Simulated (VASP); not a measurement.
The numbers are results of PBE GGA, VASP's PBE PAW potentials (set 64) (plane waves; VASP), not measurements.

Input for VASP

**KPOINTS**
```
Automatic mesh
0
G
 1 1 1
0 0 0
```

**INCAR**
```
! general
SYSTEM     = LiZn35O35
PREC       = Normal
ENCUT      = 400
LREAL      = Auto
LASPH      = .TRUE.
ISYM       = 0

! electronic loop
EDIFF      = 1E-6
NELM       = 100
NELMIN     = 4
ALGO       = Fast
LMAXMIX    = 4

! smearing
ISMEAR     = 0
SIGMA      = 0.05

! functional
GGA        = PE

! spin
ISPIN      = 2
MAGMOM     = 71*0.0141
NUPDOWN    = 1

! output
LWAVE      = .FALSE.
LCHARG     = .FALSE.
LORBIT     = 11

! other
LHYPERFINE = .TRUE.
```

POSCAR:
```
LiZn35O35
21.1695510
  0.2329912759  -0.4035527918   0.0000000000
  0.2329912759   0.4035527918   0.0000000000
  0.0000000000   0.0000000000   0.4999999969
Zn O Li
35 35 1
Cartesian
  0.0781611821  -0.0455298359   0.1241442981
  0.0761579534   0.0440278486   0.4979382405
  0.0784707247  -0.0467136102   0.3768486042
  0.0620636754   0.0358624247   0.2575310125
  0.1556750461   0.0895255294   0.1036946879
  0.1552750721   0.1811349545   0.4979305064
  0.1578696867   0.0882315107   0.3751982520
  0.1552775949   0.1975097969   0.2574777154
  0.2338567740   0.2241777722   0.1241415316
  0.2325484182   0.3141467988   0.0009147000
  0.2349754992   0.2244528726   0.3768360887
  0.2339389641   0.3133990740   0.2499927812
  0.1549895992  -0.1791062694   0.1257827830
  0.1560679465  -0.0900437460   0.0006721080
  0.1552782204  -0.1793223714   0.3754277886
  0.1578521097  -0.0893916545   0.2507799985
  0.2329064333  -0.0447439068   0.1275111263
  0.2350454063   0.0437073509   0.4975179810
  0.2332634259  -0.0439825470   0.3742746799
  0.3105774706   0.0898090507   0.1275001927
  0.3113593622   0.1789361458   0.0006506836
  0.3100871023   0.0890267850   0.3742469162
  0.3116509195   0.1770309973   0.2507990522
  0.2319696568  -0.3134104968   0.1243436435
  0.2323537652  -0.2238201619   0.0009285732
  0.2316127889  -0.3128571084   0.3769622588
  0.2320270664  -0.2235894927   0.2509515491
  0.3097629439  -0.1786157452   0.1243350556
  0.3106448184  -0.0889488419   0.0007582862
  0.3091191803  -0.1785928268   0.3769089690
  0.3089589640  -0.0875035100   0.2495210426
  0.3881270039  -0.0446754389   0.1254427611
  0.3877098250   0.0445202301   0.0007724600
  0.3883857350  -0.0448192896   0.3750455023
  0.3856740494   0.0453086510   0.2495031156
  0.0787969519  -0.0448768385   0.2193533402
  0.0769459844   0.0447014127   0.0949771815
  0.0777434931  -0.0453985606   0.4707811113
  0.0778306669   0.0448940123   0.3468208206
  0.1551302283   0.1800834925   0.0949791020
  0.1552197984   0.0897834960   0.4716795008
  0.1553769242   0.1792028528   0.3467561656
  0.2336375428   0.2233538104   0.2193374239
  0.2328877799   0.3139870395   0.0956216744
  0.2335526887   0.2244247158   0.4707866531
  0.2334422303   0.3136458311   0.3445027258
  0.1550007088  -0.1791894358   0.2203638097
  0.1556889457  -0.0895159979   0.0951808949
  0.1553345229  -0.1793538876   0.4699865834
  0.1554929427  -0.0898226057   0.3453000295
  0.2327838605  -0.0438105805   0.2204899156
  0.2336778236   0.0445355554   0.0939587012
  0.2331007647  -0.0454112757   0.4693384999
  0.2332447735   0.0447230317   0.3447159432
  0.3096725191   0.0893235103   0.2204933120
  0.3107429962   0.1790833592   0.0951668202
  0.3112904112   0.0899176480   0.4693234041
  0.3108752453   0.1793146653   0.3453326128
  0.2333026347  -0.3133817374   0.2194686265
  0.2327883769  -0.2240271788   0.0955078273
  0.2324349232  -0.3135669977   0.4708758158
  0.2332205367  -0.2243055530   0.3451891148
  0.3103524635  -0.1797031346   0.2194670538
  0.3105997396  -0.0892442014   0.0953388892
  0.3100905559  -0.1790043755   0.4708566155
  0.3112083457  -0.0901837814   0.3443736541
  0.3892601781  -0.0453351800   0.2204647474
  0.3879800420   0.0447699514   0.0953489720
  0.3884323598  -0.0448755450   0.4697390756
  0.3891293392   0.0447038367   0.3443670276
  0.2475069557   0.0364548965   0.2565887953
```

POTCAR, in this order: Zn O Li (PBE.64 set). Program: vasp_gam. Read from the step before: WAVECAR.

The run wrote:

OUTCAR:
```
 ion  position               nearest neighbor table
   1  0.224  0.111  0.248-  48 1.98  44 1.99  37 2.01  36 2.02
   2  0.109  0.218  0.996-  61 1.98  38 1.98  41 2.01  37 2.05   5 2.96
   3  0.226  0.111  0.754-  50 1.98  38 1.99  46 2.01  39 2.04
   4  0.089  0.178  0.515-  59 1.92  36 1.92  39 1.93  12 2.97  35 3.03
   5  0.223  0.445  0.207-  52 1.92  40 1.93  37 1.93   2 2.96   6 2.96  18 2.97
   6  0.109  0.558  0.996-  65 1.98  45 1.98  41 2.01  40 2.05   5 2.96
   7  0.229  0.448  0.750-  54 1.95  39 2.02  42 2.02  41 2.04
   8  0.089  0.578  0.515-  63 1.92  43 1.92  42 1.93  12 2.97  31 3.02
   9  0.224  0.780  0.248-  56 1.98  44 1.99  40 2.01  43 2.02
  10  0.110  0.888  0.002-  69 2.00  38 2.00  45 2.00  44 2.00
  11  0.226  0.782  0.754-  58 1.98  45 1.99  46 2.01  42 2.04
  12  0.114  0.890  0.500-  67 2.00  46 2.00  43 2.01  36 2.01   4 2.97   8 2.97
  13  0.555  0.111  0.252-  47 2.00  56 2.00  48 2.00  60 2.01
  14  0.446  0.223  0.001-  53 2.00  49 2.00  48 2.00  38 2.01
  15  0.555  0.111  0.751-  58 2.00  50 2.00  49 2.00  62 2.01
  16  0.450  0.228  0.502-  51 1.96  50 2.00  47 2.01  36 2.03
  17  0.555  0.444  0.255-  51 1.97  48 2.01  64 2.01  52 2.02
  18  0.450  0.559  0.995-  53 1.98  57 1.98  41 2.03  52 2.04   5 2.97
  19  0.555  0.446  0.749-  54 1.98  50 2.01  53 2.01  66 2.02  71 3.03
  20  0.555  0.778  0.255-  55 1.97  56 2.01  68 2.01  52 2.02
  21  0.446  0.890  0.001-  57 2.00  49 2.00  56 2.00  45 2.01
  22  0.555  0.776  0.748-  54 1.98  58 2.01  57 2.01  70 2.02  71 3.03
  23  0.449  0.888  0.502-  55 1.96  58 2.00  47 2.01  43 2.03
  24  0.886  0.109  0.249-  60 1.99  68 1.99  37 2.01  59 2.01
  25  0.776  0.221  0.002-  49 1.99  60 2.00  65 2.00  61 2.00
  26  0.885  0.109  0.754-  61 1.99  62 1.99  70 1.99  39 2.04
  27  0.775  0.221  0.502-  47 1.99  62 2.00  63 2.01  59 2.01
  28  0.886  0.443  0.249-  60 1.99  64 1.99  40 2.01  63 2.01
  29  0.777  0.556  0.002-  53 2.00  64 2.00  69 2.00  65 2.01
  30  0.885  0.442  0.754-  65 1.99  62 1.99  66 1.99  42 2.04
  31  0.771  0.555  0.499-  51 1.96  66 2.01  67 2.02  63 2.05  71 2.93   8 3.02
  32  0.888  0.778  0.251-  64 2.00  68 2.00  44 2.00  67 2.01
  33  0.777  0.887  0.002-  57 2.00  68 2.00  69 2.00  61 2.01
  34  0.889  0.778  0.750-  66 2.00  70 2.00  69 2.00  46 2.01
  35  0.772  0.884  0.499-  55 1.96  70 2.01  67 2.02  59 2.05  71 2.93   4 3.03
  36  0.225  0.113  0.439-   4 1.92  12 2.01   1 2.02  16 2.03
  37  0.110  0.221  0.190-   5 1.93   1 2.01  24 2.01   2 2.05
  38  0.223  0.111  0.942-   2 1.98   3 1.99  10 2.00  14 2.01
  39  0.111  0.223  0.694-   4 1.93   7 2.02  26 2.04   3 2.04
  40  0.110  0.556  0.190-   5 1.93   9 2.01  28 2.01   6 2.05
  41  0.222  0.444  0.943-   2 2.01   6 2.01  18 2.03   7 2.04
  42  0.111  0.555  0.694-   8 1.93   7 2.02  30 2.04  11 2.04
  43  0.225  0.778  0.439-   8 1.92  12 2.01   9 2.02  23 2.03
  44  0.111  0.889  0.191-   1 1.99   9 1.99  32 2.00  10 2.00
  45  0.223  0.779  0.942-   6 1.98  11 1.99  10 2.00  21 2.01
  46  0.112  0.890  0.689-  12 2.00   3 2.01  11 2.01  34 2.01
  47  0.555  0.111  0.441-  27 1.99  13 2.00  23 2.01  16 2.01
  48  0.445  0.223  0.190-   1 1.98  14 2.00  13 2.00  17 2.01
  49  0.556  0.111  0.940-  25 1.99  21 2.00  14 2.00  15 2.00
  50  0.445  0.222  0.691-   3 1.98  15 2.00  16 2.00  19 2.01
  51  0.554  0.445  0.441-  71 1.89  31 1.96  16 1.96  17 1.97
  52  0.446  0.557  0.188-   5 1.92  20 2.02  17 2.02  18 2.04
  53  0.556  0.444  0.939-  18 1.98  29 2.00  14 2.00  19 2.01
  54  0.445  0.556  0.689-  71 1.90   7 1.95  22 1.98  19 1.98
  55  0.554  0.775  0.441-  71 1.89  35 1.96  23 1.96  20 1.97
  56  0.445  0.889  0.190-   9 1.98  21 2.00  13 2.00  20 2.01
  57  0.557  0.779  0.939-  18 1.98  33 2.00  21 2.00  22 2.01
  58  0.445  0.889  0.691-  11 1.98  15 2.00  23 2.00  22 2.01
  59  0.889  0.112  0.439-   4 1.92  24 2.01  27 2.01  35 2.05
  60  0.777  0.222  0.191-  28 1.99  24 1.99  25 2.00  13 2.01
  61  0.887  0.110  0.942-   2 1.98  26 1.99  25 2.00  33 2.01
  62  0.778  0.223  0.690-  26 1.99  30 1.99  27 2.00  15 2.01
  63  0.889  0.443  0.439-   8 1.92  28 2.01  27 2.01  31 2.05
  64  0.777  0.556  0.191-  28 1.99  32 2.00  29 2.00  17 2.01
  65  0.887  0.444  0.942-   6 1.98  30 1.99  25 2.00  29 2.01
  66  0.780  0.556  0.689-  30 1.99  34 2.00  31 2.01  19 2.02
  67  0.892  0.779  0.441-  12 2.00  32 2.01  31 2.02  35 2.02
  68  0.777  0.888  0.191-  24 1.99  32 2.00  33 2.00  20 2.01
  69  0.889  0.778  0.939-  10 2.00  33 2.00  29 2.00  34 2.00
  70  0.780  0.890  0.689-  26 1.99  34 2.00  35 2.01  22 2.02
  71  0.486  0.576  0.513-  51 1.89  55 1.89  54 1.90  31 2.93  35 2.93  19 3.03  22 3.03
 Subroutine IBZKPT returns following result:
 Found      1 irreducible k-points:

...
```

OSZICAR:
```
       N       E                     dE             d eps       ncg     rms          rms(c)
DAV:   1    -0.313717696719E+03   -0.31372E+03   -0.18652E-05  1808   0.574E-02    0.873E-03
RMM:   2    -0.313717695989E+03    0.73023E-06   -0.95768E-06  1747   0.884E-03    0.311E-03
RMM:   3    -0.313717695965E+03    0.23399E-07   -0.11870E-06  1098   0.262E-03    0.163E-03
RMM:   4    -0.313717695924E+03    0.41604E-07   -0.30145E-07  1018   0.124E-03
   1 F= -.31371770E+03 E0= -.31371770E+03  d E =-.243688E-11  mag=     1.0000
```

**OUTCAR**
```
------------------------ aborting loop because EDIFF is reached ----------------------------------------
  FORCE on cell =-STRESS in cart. coord.  units (eV):
  Direction    XX          YY          ZZ          XY          YZ          ZX
  --------------------------------------------------------------------------------------
  Total      -13.8993482    -13.6966531    -17.6732929     -0.2848647     -0.1352420      0.2656203
  in kB      -24.9649134    -24.6008485    -31.7433753     -0.5116514     -0.2429110      0.4770863
  external PRESSURE =     -27.1030457 kB  Pullay stress =       0.0000000 kB
  volume of cell :      892.02
      direct lattice vectors                 reciprocal lattice vectors
     4.932320697 -8.543031406  0.000000000     0.101372159 -0.058527234  0.000000000
     4.932320697  8.543031406  0.000000000     0.101372159  0.058527234  0.000000000
     0.000000000  0.000000000 10.584775434     0.000000000  0.000000000  0.094475316
 POSITION                                       TOTAL-FORCE (eV/Angst)
 -----------------------------------------------------------------------------------
      1.65464     -0.96385      2.62808        -0.006059     -0.001408      0.013216
      1.61223      0.93205     10.54113        -0.001920      0.003101     -0.002814
      1.66119     -0.98891      7.97772        -0.008043     -0.001063     -0.012946
      1.31386      0.75919      5.45182         0.006016      0.004277      0.003888
      3.29557      1.89522      2.19517        -0.004742     -0.003891     -0.004868
      3.28710      3.83455     10.54097        -0.002400     -0.000173     -0.001778
      3.34203      1.86782      7.94278        -0.004834     -0.000792      0.004592
      3.28716      4.18119      5.45069         0.009422     -0.006155      0.004830
      4.95064      4.74574      2.62802        -0.000935      0.003502      0.010343
      4.92295      6.65035      0.01936         0.000284      0.002341      0.002956
      4.97433      4.75157      7.97745         0.000057      0.008160     -0.013016
      4.95238      6.63452      5.29223        -0.003755      0.000458      0.001760
      3.28106     -3.79160      2.66277        -0.008279      0.001576      0.001709
      3.30389     -1.90619      0.01423         0.008479      0.002895     -0.007801
      3.28717     -3.79617      7.94764         0.001312      0.000273      0.008184
      3.34166     -1.89238      5.30890        -0.004442      0.002929      0.004960
      4.93052     -0.94721      2.69935         0.001577      0.001753     -0.007478
      4.97581      0.92526     10.53223         0.005166     -0.000294     -0.004236
      4.93808     -0.93109      7.92323         0.001934      0.001924     -0.004110
      6.57479      1.90122      2.69912         0.003436      0.000873     -0.005053
      6.59134      3.78800      0.01377         0.002088     -0.009959     -0.003761
      6.56440      1.88466      7.92264         0.002066     -0.003778     -0.002373
      6.59751      3.74767      5.30930        -0.006044      0.001030      0.005358
      4.91069     -6.63476      2.63230         0.001590     -0.008625      0.006854
      4.91882     -4.73817      0.01966        -0.001843      0.001393      0.001391
      4.90314     -6.62304      7.98012        -0.012645     -0.010446     -0.008113
      4.91191     -4.73329      5.31253         0.004792     -0.004941      0.008195
      6.55754     -3.78122      2.63212         0.011785      0.005398      0.005044
      6.57621     -1.88301      0.01605        -0.001246      0.005601     -0.007432
      6.54391     -3.78073      7.97899        -0.000012      0.011771     -0.006574
      6.54052     -1.85241      5.28225         0.008939      0.009917      0.013904
      8.21647     -0.94576      2.65557         0.005800     -0.002665      0.016050
      8.20764      0.94247      0.01635        -0.004517     -0.002302     -0.005088
      8.22195     -0.94880      7.93954         0.006683     -0.000829      0.003582
      8.16455      0.95916      5.28187         0.001619     -0.007019      0.013406
      1.66810     -0.95002      4.64361         0.001987     -0.000839      0.000237
      1.62891      0.94631      2.01062         0.006560      0.004626      0.003809
      1.64579     -0.96107      9.96622        -0.002233     -0.012852     -0.000455
      1.64764      0.95039      7.34204         0.000612     -0.000830     -0.005475
      3.28404      3.81229      2.01066        -0.005070      0.004383      0.005217
      3.28593      1.90068      9.98524         0.004541     -0.003883      0.014861
      3.28926      3.79364      7.34067        -0.001820      0.005554     -0.005123
      4.94600      4.72830      4.64327        -0.004077     -0.006876      0.005905
      4.93013      6.64696      2.02427         0.009212     -0.006269      0.002787
      4.94421      4.75097      9.96634         0.004842      0.010748     -0.004604
      4.94187      6.63974      7.29297         0.002811     -0.003389      0.004679
      3.28130     -3.79336      4.66500         0.005045     -0.001243     -0.001304
      3.29587     -1.89501      2.01494         0.006565     -0.004641      0.002315
      3.28836     -3.79684      9.94940        -0.003785      0.008009      0.004657
      3.29172     -1.90150      7.30985         0.007167     -0.013128     -0.000571
      4.92793     -0.92745      4.66767        -0.014148      0.001343     -0.009475
      4.94685      0.94280      1.98906         0.006683     -0.007008      0.004842
      4.93464     -0.96134      9.93569        -0.000745     -0.012700     -0.008386
      4.93769      0.94677      7.29748        -0.004227      0.001454     -0.002373
      6.55563      1.89094      4.66774        -0.013378      0.013662     -0.009245
      6.57829      3.79111      2.01464         0.007045     -0.005740      0.003707
      6.58988      1.90352      9.93537         0.005411      0.002452     -0.009937
      6.58109      3.79601      7.31054         0.011978      0.002075     -0.005835
      4.93891     -6.63415      4.64605        -0.012780      0.003421      0.002754
      4.92803     -4.74255      2.02186         0.000892     -0.000501      0.010883
      4.92054     -6.63807      9.96823        -0.005324     -0.000493     -0.000369
      4.93717     -4.74845      7.30750        -0.004203      0.008958     -0.008190
      6.57002     -3.80423      4.64602        -0.010606      0.008455      0.000012
      6.57526     -1.88926      2.01828        -0.004509     -0.005866      0.003483
      6.56448     -3.78944      9.96782        -0.000151      0.006333     -0.003924
      6.58814     -1.90915      7.29024        -0.002140      0.001535     -0.008981
      8.24046     -0.95973      4.66714        -0.005416      0.003757     -0.009153
      8.21336      0.94776      2.01849        -0.002267      0.003840      0.005282
      8.22294     -0.95000      9.94417         0.002177     -0.003757     -0.002022
      8.23769      0.94636      7.29010        -0.007672     -0.000881     -0.011970
      5.23961      0.77173      5.43187         0.009698     -0.004540     -0.000818
 -----------------------------------------------------------------------------------
    total drift:                                0.045573     -0.032867      0.044225
  FREE ENERGIE OF THE ION-ELECTRON SYSTEM (eV)
  ---------------------------------------------------
  free  energy   TOTEN  =      -313.7176959237 eV

  energy  without entropy=     -313.7176959237  energy(sigma->0) =     -313.71769592

 total charge

# of ion       s       p       d       tot
------------------------------------------
    1        0.446   0.455   9.893  10.794
    2        0.450   0.457   9.891  10.798
    3        0.450   0.455   9.890  10.795
    4        0.510   0.460   9.868  10.837
    5        0.500   0.463   9.874  10.837
    6        0.450   0.457   9.891  10.798
    7        0.444   0.448   9.889  10.780
    8        0.509   0.459   9.868  10.837
    9        0.446   0.455   9.893  10.794
   10        0.447   0.456   9.892  10.796
   11        0.449   0.455   9.890  10.795
   12        0.453   0.459   9.887  10.799
   13        0.446   0.454   9.891  10.791
...
```
(Selected blocks of OUTCAR.)

OUTCAR:
```
 val. band max:        1.4063234203   @ k =   0.0000   0.0000   0.0000

 cond. band min:       1.4617657579   @ k =   0.0000   0.0000   0.0000


 Fermi energy:         1.7185116659

 spin component 1

 k-point     1 :       0.0000    0.0000    0.0000
  band No.  band energies     occupation
      1     -17.0441      1.00000
      2     -16.7820      1.00000
      3     -16.7774      1.00000
      4     -16.7369      1.00000
      5     -16.7052      1.00000
      6     -16.6052      1.00000
      7     -16.5923      1.00000
      8     -16.5676      1.00000
      9     -16.5412      1.00000
     10     -16.5374      1.00000
     11     -16.4940      1.00000
     12     -16.4627      1.00000
     13     -16.4444      1.00000
     14     -16.4265      1.00000
     15     -16.4035      1.00000
     16     -16.3555      1.00000
     17     -16.3381      1.00000
     18     -16.3281      1.00000
     19     -16.2967      1.00000
     20     -16.2760      1.00000
     21     -16.2745      1.00000
     22     -16.2744      1.00000
     23     -16.2176      1.00000
     24     -16.2174      1.00000
     25     -16.2054      1.00000
     26     -16.2014      1.00000
     27     -16.1570      1.00000
     28     -16.1538      1.00000
     29     -16.1503      1.00000
     30     -16.1474      1.00000
     31     -16.1384      1.00000
     32     -16.0974      1.00000
     33     -15.8724      1.00000
     34     -15.8496      1.00000
     35     -15.7950      1.00000
     36      -5.3881      1.00000
     37      -5.3387      1.00000
     38      -5.3373      1.00000
     39      -5.3201      1.00000
     40      -5.2867      1.00000
     41      -5.2781      1.00000
     42      -5.2378      1.00000
     43      -5.2165      1.00000
     44      -5.1869      1.00000
     45      -5.1613      1.00000
     46      -5.1540      1.00000
     47      -5.1211      1.00000
     48      -5.0897      1.00000
     49      -5.0566      1.00000
...
```

At this cut-off the stress carries a Pulay error, which pulls relaxed volumes low.  The supercell is sampled at Γ alone, which is coarse: total energies, pressure and levels can be off, energies of defects by several tenths of an eV.

The cell is a supercell with a defect, built from ZnO (wurtzite): Li_Zn-vac_O.
